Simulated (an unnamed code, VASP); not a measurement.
# NiCl2 (2H NiCl2 monolayer) in two plane-wave programs, part 2 of 3

Wanted: the spread between two codes on one cell, functional and k mesh. Of the first pair: The structure shown is the end of the unnamed-code relaxation below.

VASP 6.6.1 and the unnamed code.

So far: The structure; the unnamed code: relaxation, PBE, DFT+U.

## Step 3: VASP: single point, PBE, DFT+U, cell relaxed in part, pair 1

Level of this step: PBE, DFT+U (Ni d 3 eV), spin-polarised from a ferromagnetic start; plane waves and PAW (Ni, Cl) (VASP).

The same cell, functional, mesh and smearing now go to VASP, with its own data sets.

Lines of VASP's logs that name or quote its potential files are left out.

The input, INCAR:

```
SYSTEM = NiCl2
PREC = Accurate
ENCUT = 600
EDIFF = 1E-06
NELM = 200
ISMEAR = -1
SIGMA = 0.05
LREAL = .FALSE.
ALGO = Normal
GGA = PE
NBANDS = 21
ISPIN = 2
MAGMOM = 1.54 0.19 0.19
LDAU = .TRUE.
LDAUTYPE = 2
LDAUL = 2 -1
LDAUU = 3 0
LDAUJ = 0 0
LDAUPRINT = 1
LASPH = .TRUE.
LMAXMIX = 4
LORBIT = 11
LWAVE = .FALSE.
LCHARG = .FALSE.
ISIF = 2
GGA_COMPAT = .FALSE.
```

The input, POSCAR:

```
NiCl2
1.0
    3.3876701717      0.0000000000      0.0000000000
   -1.6938350858      2.9338084283      0.0000000000
    0.0000000000      0.0000000000     15.9300000000
Ni Cl
1 2
Direct
    0.0000000000      0.0000000000      0.5000000000
    0.3333333333      0.6666666667      0.5943261330
    0.3333333333      0.6666666667      0.4056738670
```

The input, KPOINTS:

```
Automatic mesh
0
Gamma
8 8 1
0 0 0
```

Potentials, in the order of the species: Ni and Cl (PBE family, release 64).

Run with:

```
mpirun -np 1 vasp_std
```

Numbers of over 12 decimals in the logs are rounded to 6 here.

The log of the run:

```text
[banner, memory and clock lines left out]
running    1 mpi-ranks, on    1 nodes
 distrk:  each k-point on    1 cores,    1 groups
 distr:  one band on    1 cores,    1 groups

 POSCAR found type information on POSCAR NiCl
 POSCAR found :  2 types and       3 ions
 LDA part: xc-table for (Slater+PW92), standard interpolation
 POSCAR, INCAR and KPOINTS ok, starting setup
 FFT: planning ... GRIDC
 FFT: planning ... GRID_SOFT
 FFT: planning ... GRID
 WAVECAR not read
 entering main loop
       N       E                     dE             d eps       ncg     rms          rms(c)
DAV:   1     0.197505990782E+03    0.19751E+03   -0.99074E+03   840   0.103E+03
DAV:   2     0.196346527977E+02   -0.17787E+03   -0.16667E+03  1029   0.227E+02
DAV:   3    -0.852609534915E+01   -0.28161E+02   -0.27658E+02  1052   0.958E+01
DAV:   4    -0.930669680692E+01   -0.78060E+00   -0.77912E+00  1016   0.190E+01
DAV:   5    -0.932454374165E+01   -0.17847E-01   -0.17844E-01  1176   0.287E+00    0.123E+01
DAV:   6    -0.933152493890E+01   -0.69812E-02   -0.15395E+01  1060   0.698E+01    0.160E+01
DAV:   7    -0.900040257080E+01    0.33112E+00   -0.28369E+00  1060   0.325E+01    0.705E+00
DAV:   8    -0.907193504166E+01   -0.71532E-01   -0.86944E-01  1075   0.120E+01    0.353E+00
DAV:   9    -0.908519345971E+01   -0.13258E-01   -0.24895E-01   963   0.112E+01    0.125E+00
DAV:  10    -0.909954523129E+01   -0.14352E-01   -0.38150E-02   960   0.205E+00    0.755E-01
DAV:  11    -0.909613574696E+01    0.34095E-02   -0.19123E-02   960   0.303E+00    0.236E-01
DAV:  12    -0.909708045430E+01   -0.94471E-03   -0.42621E-03  1092   0.513E-01    0.205E-01
DAV:  13    -0.909756509943E+01   -0.48465E-03   -0.72593E-04   998   0.507E-01    0.745E-02
DAV:  14    -0.909797327446E+01   -0.40818E-03   -0.24626E-04  1089   0.129E-01    0.170E-02
DAV:  15    -0.909803565575E+01   -0.62381E-04   -0.17845E-05   998   0.447E-02    0.831E-03
DAV:  16    -0.909807920298E+01   -0.43547E-04   -0.22886E-06   959   0.130E-02    0.559E-03
DAV:  17    -0.909815661042E+01   -0.77407E-04   -0.36491E-06   884   0.167E-02    0.324E-03
DAV:  18    -0.909820677141E+01   -0.50161E-04   -0.22747E-06   885   0.862E-03    0.206E-03
DAV:  19    -0.909821909932E+01   -0.12328E-04   -0.93258E-07   846   0.517E-03    0.205E-03
DAV:  20    -0.909822267697E+01   -0.35777E-05   -0.33314E-07   867   0.643E-03    0.130E-03
DAV:  21    -0.909822582949E+01   -0.31525E-05   -0.42696E-07   809   0.357E-03    0.791E-04
DAV:  22    -0.909822617447E+01   -0.34498E-06   -0.38346E-08   903   0.193E-03
   1 F= -.90982262E+01 E0= -.90982252E+01  d E =-.203924E-05  mag=     2.0002
```

OUTCAR, selected parts (step 3):

```text
ion  position               nearest neighbor table
   1  0.000  0.000  0.500-   2 2.47   3 2.47   2 2.47   3 2.47   2 2.47   3 2.47
   2  0.333  0.667  0.594-   1 2.47   1 2.47   1 2.47
   3  0.333  0.667  0.406-   1 2.47   1 2.47   1 2.47

  LATTYP: Found a hexagonal cell.
 ALAT       =     3.3876701717
 C/A-ratio  =     4.7023468026

 Subroutine GETGRP returns: Found 12 space group operations
 (whereof 12 operations were pure point group operations)

The static configuration has the point symmetry D_3h.

 Found     10 irreducible k-points:

   k-points           NKPTS =     10   k-points in BZ     NKDIM =     10   number of bands    NBANDS=     21

   dimension x,y,z NGX =    28 NGY =   28 NGZ =  128
   dimension x,y,z NGXF=    56 NGYF=   56 NGZF=  256

   ENCUT  =  600.0 eV  44.10 Ry    6.64 a.u.   6.77  6.77 31.82*2*pi/ulx,y,z

   NELECT =      24.0000    total number of electrons

 k-points in reciprocal lattice and weights: Automatic mesh
   0.00000000  0.00000000  0.00000000       0.016
   0.12500000 -0.00000000  0.00000000       0.094
   0.25000000 -0.00000000  0.00000000       0.094
   0.37500000 -0.00000000  0.00000000       0.094
   0.50000000 -0.00000000  0.00000000       0.047
   0.12500000  0.12500000  0.00000000       0.094
   0.25000000  0.12500000  0.00000000       0.188
   0.37500000  0.12500000  0.00000000       0.188
   0.25000000  0.25000000  0.00000000       0.094
   0.37500000  0.25000000  0.00000000       0.094

atom =   1  type =  1  l = 2

 onsite density matrix

spin component  1

  0.9661  0.0000 -0.0000  0.0000 -0.0000
  0.0000  0.9893 -0.0000  0.0000  0.0000
 -0.0000 -0.0000  0.9642  0.0000 -0.0000
  0.0000  0.0000  0.0000  0.9893 -0.0000
 -0.0000  0.0000 -0.0000 -0.0000  0.9661

spin component  2

  0.9607 -0.0000 -0.0000 -0.0000  0.0000
 -0.0000  0.2207  0.0000  0.0000 -0.0000
 -0.0000  0.0000  0.9612 -0.0000 -0.0000
 -0.0000  0.0000 -0.0000  0.2207  0.0000
  0.0000 -0.0000 -0.0000  0.0000  0.9607

 occupancies and eigenvectors

  o =  0.2207  v =  0.0000  0.0000  0.0000  0.0000  0.0000 -0.0000 -0.8870  0.0000  0.4618 -0.0000      0.0000  0.0000  0.0000  0.0000  0.0000  0.0000  0.0000  0.0000  0.0000  0.0000
  o =  0.2207  v =  0.0000  0.0000  0.0000  0.0000  0.0000  0.0000  0.4618  0.0000  0.8870  0.0000      0.0000  0.0000  0.0000  0.0000  0.0000  0.0000  0.0000  0.0000  0.0000  0.0000
  o =  0.9607  v =  0.0000  0.0000  0.0000  0.0000  0.0000  0.0422  0.0000 -0.0000  0.0000 -0.9991      0.0000  0.0000  0.0000  0.0000  0.0000  0.0000  0.0000  0.0000  0.0000  0.0000
  o =  0.9607  v =  0.0000  0.0000  0.0000  0.0000  0.0000  0.9991 -0.0000  0.0000 -0.0000  0.0422      0.0000  0.0000  0.0000  0.0000  0.0000  0.0000  0.0000  0.0000  0.0000  0.0000
  o =  0.9612  v =  0.0000  0.0000  0.0000  0.0000  0.0000 -0.0000 -0.0000  1.0000 -0.0000 -0.0000      0.0000  0.0000  0.0000  0.0000  0.0000  0.0000  0.0000  0.0000  0.0000  0.0000
  o =  0.9642  v =  0.0000  0.0000  1.0000 -0.0000  0.0000  0.0000  0.0000  0.0000  0.0000  0.0000      0.0000  0.0000  0.0000  0.0000  0.0000  0.0000  0.0000  0.0000  0.0000  0.0000
  o =  0.9661  v = -0.0790 -0.0000  0.0000 -0.0000 -0.9969  0.0000  0.0000  0.0000  0.0000  0.0000      0.0000  0.0000  0.0000  0.0000  0.0000  0.0000  0.0000  0.0000  0.0000  0.0000
  o =  0.9661  v =  0.9969 -0.0000 -0.0000 -0.0000 -0.0790  0.0000  0.0000  0.0000  0.0000  0.0000      0.0000  0.0000  0.0000  0.0000  0.0000  0.0000  0.0000  0.0000  0.0000  0.0000
  o =  0.9893  v =  0.0000  0.8869 -0.0000 -0.4619 -0.0000  0.0000  0.0000  0.0000  0.0000  0.0000      0.0000  0.0000  0.0000  0.0000  0.0000  0.0000  0.0000  0.0000  0.0000  0.0000
  o =  0.9893  v = -0.0000 -0.4619  0.0000 -0.8869  0.0000  0.0000  0.0000  0.0000  0.0000  0.0000      0.0000  0.0000  0.0000  0.0000  0.0000  0.0000  0.0000  0.0000  0.0000  0.0000

 average (electrostatic) potential at core
       1 -94.6883       2 -98.0614       3 -98.0614

 E-fermi :  -2.8253

 spin component 1
 k-point     1 :       0.0000    0.0000    0.0000
  band No.  band energies     occupation
    ...
      9      -5.1603      1.00000
     10      -3.8799      1.00000
     11      -3.8799      1.00000
     12      -3.8223      1.00000
     13      -3.8223      1.00000
     14       0.8443      0.00000
     15       3.1810      0.00000
     16       3.2844      0.00000
     17       4.4778      0.00000
     18       4.8093      0.00000
    ...

 k-point     2 :       0.1250   -0.0000    0.0000
  band No.  band energies     occupation
    ...
      9      -5.0560      1.00000
     10      -4.3693      1.00000
     11      -4.3006      1.00000
     12      -3.9989      1.00000
     13      -3.9132      1.00000
     14       1.4011      0.00000
     15       3.4938      0.00000
     16       3.5300      0.00000
     17       4.9807      0.00000
     18       5.0465      0.00000
    ...

 k-point     3 :       0.2500   -0.0000    0.0000
  band No.  band energies     occupation
    ...
      9      -5.5692      1.00000
     10      -4.9803      1.00000
     11      -4.5486      1.00000
     12      -4.4212      1.00000
     13      -3.9877      1.00000
     14       2.1327      0.00000
     15       3.7615      0.00000
     16       4.3052      0.00000
     17       4.6416      0.00000
     18       5.6916      0.00000
    ...

 k-point     4 :       0.3750   -0.0000    0.0000
  band No.  band energies     occupation
    ...
      9      -6.3440      1.00000
     10      -5.3209      1.00000
     11      -4.8754      1.00000
     12      -4.2032      1.00000
     13      -4.0552      1.00000
     14       1.9409      0.00000
     15       3.1980      0.00000
     16       4.9531      0.00000
     17       5.4387      0.00000
     18       5.5461      0.00000
    ...

 k-point     5 :       0.5000   -0.0000    0.0000
  band No.  band energies     occupation
    ...
      9      -6.1924      1.00000
     10      -5.4240      1.00000
     11      -5.1006      1.00000
     12      -4.0814      1.00000
     13      -4.0459      1.00000
     14       1.6091      0.00000
     15       2.9989      0.00000
     16       4.7398      0.00000
     17       6.1688      0.00000
     18       6.9252      0.00000
    ...

 k-point     6 :       0.1250    0.1250    0.0000
  band No.  band energies     occupation
    ...
      9      -5.2528      1.00000
     10      -4.7822      1.00000
     11      -4.6612      1.00000
     12      -4.3874      1.00000
     13      -4.0132      1.00000
     14       2.0596      0.00000
     15       3.8027      0.00000
     16       4.0796      0.00000
     17       5.1023      0.00000
     18       5.4029      0.00000
    ...

  Total       -0.2249853     -0.2249853     -0.2300131     -0.0000000      0.0000000      0.0000000
  in kB       -2.2767537     -2.2767537     -2.3276331     -0.0000000      0.0000000      0.0000000
  external PRESSURE =      -2.2937135 kB  Pullay stress =       0.0000000 kB

  energy-cutoff  :      600.00
  volume of cell :      158.32
      direct lattice vectors                 reciprocal lattice vectors
     3.387670172  0.000000000  0.000000000     0.295188123  0.170426942  0.000000000
    -1.693835086  2.933808428  0.000000000     0.000000000  0.340853885  0.000000000
     0.000000000  0.000000000 15.930000000     0.000000000  0.000000000  0.062774639

 POSITION                                       TOTAL-FORCE (eV/Angst)
 -----------------------------------------------------------------------------------
      0.00000      0.00000      7.96500        -0.000000      0.000000      0.000000
     -0.00000      1.95587      9.46762         0.000000      0.000000     -0.072505
     -0.00000      1.95587      6.46238         0.000000      0.000000      0.072505
 -----------------------------------------------------------------------------------
    total drift:                                0.000001     -0.000000     -0.000000

  FREE ENERGIE OF THE ION-ELECTRON SYSTEM (eV)
  ---------------------------------------------------
  free  energy   TOTEN  =        -9.0982261745 eV

  energy  without entropy=       -9.0982241352  energy(sigma->0) =       -9.09822515

 total charge
# of ion       s       p       d       tot
------------------------------------------
    1        0.305   0.316   8.179   8.800
    2        1.607   3.486   0.000   5.093
    3        1.607   3.486   0.000   5.093
--------------------------------------------------
tot          3.518   7.288   8.179  18.985

 magnetization (x)
# of ion       s       p       d       tot
------------------------------------------
    1        0.002  -0.001   1.551   1.553
    2        0.008   0.174   0.000   0.182
    3        0.008   0.174   0.000   0.182
--------------------------------------------------
tot          0.019   0.347   1.551   1.917

[... 6 further parts left out ...]
```

The cell holds one magnetic atom, so no antiferromagnetic order fits into it.

## Step 4: Differences

Known differences besides the potentials themselves: VASP starts from the moments at which the unnamed code ended; U acts on the PAW sphere in VASP and on atomic orbitals in the unnamed code, so only states and trends compare; the data sets hold 32 valence electrons in the unnamed code (on its default PAW (the set named soft_2) files) and 24 in VASP; the cutoff is 420 eV in the unnamed code and 600 eV in VASP; the unnamed code's pressure holds a Pulay correction, VASP's none; site moments are counted in spheres of each program's own size. Total energies have different zeros and are not compared.

The two programs side by side:

```csv
quantity,unnamed code,VASP,difference
pressure (GPa),0.00,-0.23,+0.23
total moment (μB),2.00,2.00,0.00
moment on Ni1 (μB),1.54,1.55,-0.01
moment on Cl2 (μB),0.19,0.18,+0.01
moment on Cl3 (μB),0.19,0.18,+0.01
```

Forces (eV/Å; atoms numbered as in POSCAR):

```csv
atom,"unnamed code x, y, z","VASP x, y, z"
Ni1,"0.000, 0.000, 0.000","0.000, 0.000, 0.000"
Cl2,"0.000, 0.000, 0.001","0.000, 0.000, -0.073"
Cl3,"0.000, 0.000, -0.001","0.000, 0.000, 0.073"
```

The forces differ by 35 meV/Å r.m.s., where the r.m.s. force is 0.000 eV/Å in the unnamed code and 0.034 eV/Å in VASP: the atoms lie near their places of rest in the unnamed code, so a percentage would say little (all taken over all components). Where the cell holds vacuum, a pressure given here is an average over it and none of the material.

## Step 5: What the set-up changes

Further runs change the set-up of one program: the unnamed code's method, potentials or start, or VASP's data sets, cutoff or form of LDA. The table gives the unnamed code less VASP for each quantity, since a change that brings one quantity closer may part another.

```csv
run,r.m.s. force difference (meV/Å),pressure (GPa),total moment (μB)
as above,35,0.23,-2.0e-4
VASP with the data sets Ni_sv_GW and Cl and a cutoff of 590 eV,12,0.26,-2.0e-4
```

## Step 6: unnamed code: relaxation, PBE, DFT+U

The two programs are compared at the cell with which this relaxation starts, whose forces are those of its first step.

The structure compared here is the start of the unnamed-code relaxation; VASP solves that cell, so the two are compared at the walk's first step.

The input, input.yaml:

```yaml
crystal:
  lattice:
    - [2.87924, 0.0, 0.0]
    - [-1.43962, 2.493495, 0.0]
    - [0.0, 0.0, 15.93]
  atoms:
    - { symbol: Ni, position: [0.0, 0.0, 0.5], spin: 2.0 }
    - { symbol: Cl, position: [0.33333333, 0.66666667, 0.59187424] }
    - { symbol: Cl, position: [0.33333333, 0.66666667, 0.40812576] }
magnetization:
  spin_polarized: true
kpoints:
  mp_grid: { grid: [7, 7, 1] }
scf:
  occupations: { method: fermi_dirac, width: 0.05 }
  max_iter: 100
hamiltonian:
  xc: pbe
  hubbard: { sites: [{ species: Ni, l: d, u_eff: 3.0 }] }
relax:
  adjacent_minimum: "off"
  f_tol: 0.05
  max_steps: 40
  cell: { fix: [c, alpha, beta] }
```

Run with:

```
dft run input.yaml --threads 4 --pin off --max-ram 10240MiB --backend cpu --events-out ev --progress --plain --runs-dir out
```

The log of the run:

```text
[...]
Crystal: 3 atoms, lattice volume = 114.367 Å³
Basis set: ecut = 420 eV, 2237 PW (Γ), exchange–correlation on 40×40×216 points (8 copies of the dense FFT grid, shifted against one another)
Bands: 21, of which v1, the nominal top of the filled ones, is band 16 counted from 1 (15 counted from 0)
Symmetry: 12 space group operations
[...]
--- Relaxed structure (8 steps of the walk, 8 accepted, 2 SCFs on fresh bases) ---
[...]
cell:  # Å, volume = 158.3247 Å³
    - [3.387670, 2.8223543623645575e-17, 0]
    - [-1.693835, 2.933808, 0]
    - [0, 0, 15.93]
  atoms:
    - { symbol: Ni, position: [3.700743442989875e-17, 3.2895496857430804e-17, 0.5] }
    - { symbol: Cl, position: [0.333333, 0.666667, 0.594326] }
    - { symbol: Cl, position: [0.333333, 0.666667, 0.405674] }
[key lines of the parts left out:]
SCF converged after 9 iterations
Magnetization: 2.0000 μB (17.0000 up, 15.0000 down)
Free energy (F): -7999.005661 eV
Fermi energy:    -1.867086 eV
P = ⅓ Tr σ = 0.0014 GPa (0.014 kbar)
```

Run time: 16 s. Hardware: 4 threads of Arm Neoverse V1, shared host; peak memory 0.37 GiB.

## Step 7: VASP: single point, PBE, DFT+U, start cell, pair 2

The same cell, functional, mesh and smearing now go to VASP, with its own data sets.

Edit INCAR of step 3 so:

```diff
@@ -2,3 +2,3 @@
 PREC = Accurate
-ENCUT = 600
+ENCUT = 520
 EDIFF = 1E-06
```

The input, POSCAR:

```
NiCl2
1.0
    2.8792400000      0.0000000000      0.0000000000
   -1.4396200000      2.4934950000      0.0000000000
    0.0000000000      0.0000000000     15.9300000000
Ni Cl
1 2
Direct
    0.0000000000      0.0000000000      0.5000000000
    0.3333333333      0.6666666667      0.5918742624
    0.3333333333      0.6666666667      0.4081257376
```

The input, KPOINTS:

```
Automatic mesh
0
Gamma
7 7 1
0 0 0
```

Run with:

```
mpirun -np 1 vasp_std
```

The log of the run:

```text
[... set-up lines as in an earlier step ...]
 entering main loop
       N       E                     dE             d eps       ncg     rms          rms(c)
DAV:   1     0.206929359344E+03    0.20693E+03   -0.10004E+04   672   0.976E+02
DAV:   2     0.192358790475E+02   -0.18769E+03   -0.17780E+03   824   0.239E+02
DAV:   3    -0.668201415316E+01   -0.25918E+02   -0.25328E+02   838   0.100E+02
DAV:   4    -0.737928372141E+01   -0.69727E+00   -0.69572E+00   806   0.187E+01
[...]
DAV:  23    -0.725238644039E+01   -0.39945E-05   -0.56240E-08   622   0.304E-03    0.683E-04
DAV:  24    -0.725238883209E+01   -0.23917E-05   -0.59543E-08   611   0.104E-03    0.193E-04
DAV:  25    -0.725238944582E+01   -0.61373E-06   -0.86047E-09   637   0.661E-04
   1 F= -.72523894E+01 E0= -.72500864E+01  d E =-.460612E-02  mag=     2.0000
```

[end of part 2 of 3]

[Lines on the potential files, build, host, timing and source positions are cut from VASP's logs without a mark.]

[Logs are printed without paths, hosts, clocks, repeated set-up lines and the standing remarks that a program may print on its own settings, such as how far it seeks lower states.]

[Hosts, paths, dates, database ids (printed as entryN), source tags and the programs' standing remarks are cut or masked in the printed files.]

[VASP runs that did not converge can be left out without a line of their own.]
